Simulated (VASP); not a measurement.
These are PBEsol GGA, VASP's PBE PAW potentials (set 64) (plane waves; VASP) values and carry that method's errors.

A VASP calculation is set up with these files.

### INCAR
```
SYSTEM = W2C
PREC = Accurate; ENCUT = 400; LREAL = .FALSE.
LASPH = .TRUE.
EDIFF = 1E-6; NELM = 100; ALGO = Normal
LMAXMIX = 6
ISMEAR = 0; SIGMA = 0.2
GGA = PS
IBRION = 2; NSW = 50; ISIF = 2
EDIFFG = -0.01
LWAVE = .FALSE.; LCHARG = .FALSE.
```

POSCAR:
```
W2C
1
    3.1256760000     0.0000000000     0.0000000000
   -1.5628380000     2.7069150000     0.0000000000
    0.0000000000     0.0000000000    16.5413520000
C W
1 2
Direct
  0.0000000000   0.0000000000   0.5000000000
  0.3333330000   0.6666670000   0.5768180000
  0.6666670000   0.3333330000   0.4231820000
```

### KPOINTS
```
Automatic mesh
0
Gamma
10 10 1
0 0 0
```

POTCAR, in this order: C W_sv (PBE.64 set). Program: vasp_std.

Output of the run:

### OSZICAR
```
       N       E                     dE             d eps       ncg     rms          rms(c)
DAV:   1     0.260063717585E+03    0.26006E+03   -0.17819E+04   728   0.118E+03
DAV:   2    -0.231680240704E+02   -0.28323E+03   -0.27691E+03   708   0.362E+02
DAV:   3    -0.367536555073E+02   -0.13586E+02   -0.13004E+02   664   0.770E+01
DAV:   4    -0.374283171362E+02   -0.67466E+00   -0.66088E+00   764   0.153E+01
DAV:   5    -0.374471125087E+02   -0.18795E-01   -0.18740E-01   696   0.251E+00    0.278E+01
DAV:   6    -0.333204251864E+02    0.41267E+01   -0.29394E+01   720   0.324E+01    0.744E+00
DAV:   7    -0.330681070086E+02    0.25232E+00   -0.16684E+00   644   0.794E+00    0.319E+00
DAV:   8    -0.330333622366E+02    0.34745E-01   -0.13733E-01   648   0.257E+00    0.546E-01
DAV:   9    -0.330304773361E+02    0.28849E-02   -0.31075E-02   664   0.960E-01    0.217E-01
DAV:  10    -0.330301003173E+02    0.37702E-03   -0.78380E-03   748   0.680E-01    0.844E-02
DAV:  11    -0.330299816588E+02    0.11866E-03   -0.11935E-03   708   0.230E-01    0.442E-02
DAV:  12    -0.330299061141E+02    0.75545E-04   -0.15130E-04   648   0.611E-02    0.134E-02
DAV:  13    -0.330298800817E+02    0.26032E-04   -0.39172E-05   628   0.269E-02    0.111E-02
DAV:  14    -0.330298722793E+02    0.78024E-05   -0.37552E-05   608   0.348E-02    0.637E-03
DAV:  15    -0.330298990850E+02   -0.26806E-04   -0.88015E-06   576   0.179E-02    0.302E-03
DAV:  16    -0.330299391945E+02   -0.40109E-04   -0.39895E-06   476   0.974E-03    0.386E-03
DAV:  17    -0.330299550520E+02   -0.15858E-04   -0.54307E-06   508   0.125E-02    0.344E-03
DAV:  18    -0.330299638709E+02   -0.88189E-05   -0.12479E-06   384   0.597E-03    0.690E-04
DAV:  19    -0.330299668116E+02   -0.29407E-05   -0.29503E-07   316   0.286E-03    0.266E-04
DAV:  20    -0.330299683980E+02   -0.15863E-05   -0.15946E-07   320   0.189E-03    0.318E-04
DAV:  21    -0.330299685646E+02   -0.16662E-06   -0.32930E-08   316   0.949E-04
   1 F= -.33029969E+02 E0= -.33005591E+02  d E =-.330300E+02
       N       E                     dE             d eps       ncg     rms          rms(c)
DAV:   1    -0.309904892702E+02    0.20395E+01   -0.12955E+02   612   0.200E+02    0.645E+00
DAV:   2    -0.337124120883E+02   -0.27219E+01   -0.29009E+01   560   0.448E+01    0.413E+00
DAV:   3    -0.336560664400E+02    0.56346E-01   -0.86040E-01   680   0.915E+00    0.140E+00
DAV:   4    -0.336608030902E+02   -0.47367E-02   -0.56096E-02   628   0.181E+00    0.405E-01
DAV:   5    -0.336604358047E+02    0.36729E-03   -0.95154E-03   724   0.890E-01    0.832E-02
DAV:   6    -0.336604002453E+02    0.35559E-04   -0.85286E-04   640   0.219E-01    0.343E-02
DAV:   7    -0.336604406382E+02   -0.40393E-04   -0.14336E-04   668   0.116E-01    0.136E-02
DAV:   8    -0.336604505945E+02   -0.99563E-05   -0.21820E-05   620   0.404E-02    0.497E-03
DAV:   9    -0.336604515937E+02   -0.99917E-06   -0.40272E-06   576   0.177E-02
   2 F= -.33660452E+02 E0= -.33626806E+02  d E =-.630483E+00
       N       E                     dE             d eps       ncg     rms          rms(c)
DAV:   1    -0.333901049170E+02    0.27035E+00   -0.17891E+01   628   0.787E+01    0.272E+00
DAV:   2    -0.337112452656E+02   -0.32114E+00   -0.34677E+00   560   0.155E+01    0.171E+00
DAV:   3    -0.337020818741E+02    0.91634E-02   -0.11585E-01   684   0.328E+00    0.631E-01
DAV:   4    -0.337027609629E+02   -0.67909E-03   -0.75830E-03   600   0.673E-01    0.150E-01
DAV:   5    -0.337023306939E+02    0.43027E-03   -0.27534E-03   688   0.459E-01    0.279E-02
DAV:   6    -0.337023344921E+02   -0.37983E-05   -0.20695E-04   612   0.113E-01    0.125E-02
DAV:   7    -0.337023344881E+02    0.40500E-08   -0.30206E-05   688   0.516E-02    0.491E-03
DAV:   8    -0.337023355096E+02   -0.10215E-05   -0.35732E-06   496   0.152E-02    0.255E-03
DAV:   9    -0.337023355001E+02    0.94637E-08   -0.51472E-07   316   0.700E-03
   3 F= -.33702336E+02 E0= -.33671565E+02  d E =-.672367E+00
       N       E                     dE             d eps       ncg     rms          rms(c)
DAV:   1    -0.336884007454E+02    0.13935E-01   -0.10622E+00   664   0.194E+01    0.669E-01
DAV:   2    -0.337067518601E+02   -0.18351E-01   -0.19786E-01   568   0.368E+00    0.411E-01
DAV:   3    -0.337061609525E+02    0.59091E-03   -0.72664E-03   652   0.794E-01    0.172E-01
DAV:   4    -0.337062096911E+02   -0.48739E-04   -0.45209E-04   616   0.166E-01    0.384E-02
DAV:   5    -0.337061644104E+02    0.45281E-04   -0.23343E-04   712   0.135E-01    0.720E-03
DAV:   6    -0.337061653109E+02   -0.90049E-06   -0.15917E-05   592   0.332E-02    0.386E-03
DAV:   7    -0.337061651699E+02    0.14099E-06   -0.18673E-06   432   0.124E-02
   4 F= -.33706165E+02 E0= -.33674859E+02  d E =-.676197E+00
       N       E                     dE             d eps       ncg     rms          rms(c)
DAV:   1    -0.337046065798E+02    0.15587E-02   -0.86148E-02   664   0.553E+00    0.190E-01
DAV:   2    -0.337061053606E+02   -0.14988E-02   -0.16189E-02   568   0.106E+00    0.118E-01
DAV:   3    -0.337060594357E+02    0.45925E-04   -0.57684E-04   664   0.225E-01    0.478E-02
DAV:   4    -0.337060639627E+02   -0.45270E-05   -0.35089E-05   612   0.467E-02    0.108E-02
DAV:   5    -0.337060610785E+02    0.28842E-05   -0.16966E-05   688   0.367E-02    0.201E-03
DAV:   6    -0.337060611178E+02   -0.39283E-07   -0.10589E-06   344   0.906E-03
   5 F= -.33706061E+02 E0= -.33674950E+02  d E =-.676093E+00
       N       E                     dE             d eps       ncg     rms          rms(c)
DAV:   1    -0.337050373114E+02    0.10238E-02   -0.68732E-02   656   0.494E+00    0.170E-01
DAV:   2    -0.337062294637E+02   -0.11922E-02   -0.12880E-02   560   0.941E-01    0.105E-01
DAV:   3    -0.337061903659E+02    0.39098E-04   -0.46972E-04   664   0.202E-01    0.427E-02
DAV:   4    -0.337061936955E+02   -0.33296E-05   -0.28220E-05   612   0.418E-02    0.960E-03
DAV:   5    -0.337061911835E+02    0.25120E-05   -0.14297E-05   672   0.335E-02    0.182E-03
DAV:   6    -0.337061912291E+02   -0.45667E-07   -0.88161E-07   328   0.832E-03
   6 F= -.33706191E+02 E0= -.33674906E+02  d E =-.130111E-03
       N       E                     dE             d eps       ncg     rms          rms(c)
DAV:   1    -0.337061230846E+02    0.68099E-04   -0.55617E-03   660   0.141E+00    0.486E-02
DAV:   2    -0.337062196254E+02   -0.96541E-04   -0.10433E-03   560   0.268E-01    0.297E-02
DAV:   3    -0.337062169693E+02    0.26561E-05   -0.37597E-05   664   0.573E-02    0.119E-02
DAV:   4    -0.337062175899E+02   -0.62064E-06   -0.21671E-06   472   0.119E-02
   7 F= -.33706218E+02 E0= -.33674986E+02  d E =-.156472E-03
```

### OUTCAR
```
------------------------ aborting loop because EDIFF is reached ----------------------------------------
  FORCE on cell =-STRESS in cart. coord.  units (eV):
  Direction    XX          YY          ZZ          XY          YZ          ZX
  --------------------------------------------------------------------------------------
  Total       -5.4201866     -5.4201873     -0.1901452      0.0000000      0.0000000      0.0000000
  in kB      -62.0490649    -62.0490731     -2.1767385      0.0000000      0.0000000      0.0000000
  external PRESSURE =     -42.0916255 kB  Pullay stress =       0.0000000 kB
  volume of cell :      139.96
      direct lattice vectors                 reciprocal lattice vectors
     3.125676000  0.000000000  0.000000000     0.319930793  0.184712117  0.000000000
    -1.562838000  2.706915000  0.000000000     0.000000000  0.369424234  0.000000000
     0.000000000  0.000000000 16.541352000     0.000000000  0.000000000  0.060454551
  FREE ENERGIE OF THE ION-ELECTRON SYSTEM (eV)
  ---------------------------------------------------
  free  energy   TOTEN  =       -33.7062175899 eV

  energy  without entropy=      -33.6437551746  energy(sigma->0) =      -33.67498638

 reached required accuracy - stopping structural energy minimisation
```
(Selected blocks of OUTCAR.)

CONTCAR:
```
W2C
   1.00000000000000
     3.1256759999999999    0.0000000000000000    0.0000000000000000
    -1.5628379999999999    2.7069150000000000    0.0000000000000000
     0.0000000000000000    0.0000000000000000   16.5413519999999998
  C               W
     1     2
Direct
     0.0000000000000000    0.0000000000000000    0.5000000000000000
     0.3333330000000032    0.6666669999999968    0.5653180001361736
     0.6666669999999968    0.3333330000000032    0.4346819998638263
```

At this cut-off the stress carries a Pulay error, which pulls relaxed volumes low. The cell holds a wide vacuum, so values per volume refer to the whole cell.

The cell is a sheet with vacuum, built from a generated structure.
